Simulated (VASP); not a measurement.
A convergence study with VASP on ZrN (rock salt): one setting is varied, all else stays as given below, so the limit is that of these other settings.

```
ZrN
1.0
    0.00000     2.29000     2.29000
    2.29000     0.00000     2.29000
    2.29000     2.29000     0.00000
Zr N
1 1
Direct
  0.00000   0.00000   0.00000
  0.50000   0.50000   0.50000
```

All values below come from LDA (Ceperley-Alder, Perdew-Zunger), VASP's LDA PAW potentials (set 64) (plane waves; VASP). The tightest run used: 700 eV cut-off, 19×19×19 Monkhorst-Pack mesh, first-order Methfessel-Paxton smearing of 0.10 eV, potentials Zr_sv N.

```json
[
 {"setting": "1×1×1 mesh", "E (eV/atom)": "-2.1435", "pressure (GPa)": "89.87", "irreducible k-points": "1"},
 {"setting": "2×2×2 mesh", "E (eV/atom)": "-11.0945", "pressure (GPa)": "-7.17", "irreducible k-points": "2"},
 {"setting": "3×3×3 mesh", "E (eV/atom)": "-11.1007", "pressure (GPa)": "-6.77", "irreducible k-points": "4"},
 {"setting": "4×4×4 mesh", "E (eV/atom)": "-11.1671", "pressure (GPa)": "-8.36", "irreducible k-points": "10"}
]
```

Problem. These are the cheaper rows. Estimate the results at 19×19×19 mesh, and how far the last row shown lies from them.

Solution. 
```csv
quantity,tightest run,last row shown is off by
E (eV/atom),-11.2005,0.0334
pressure (GPa),-8.98,0.62
```

The compound is ZrN in the rock salt structure. The cell was not relaxed at this level. The electron count is odd and the run is not spin-polarised, which forces a metal.
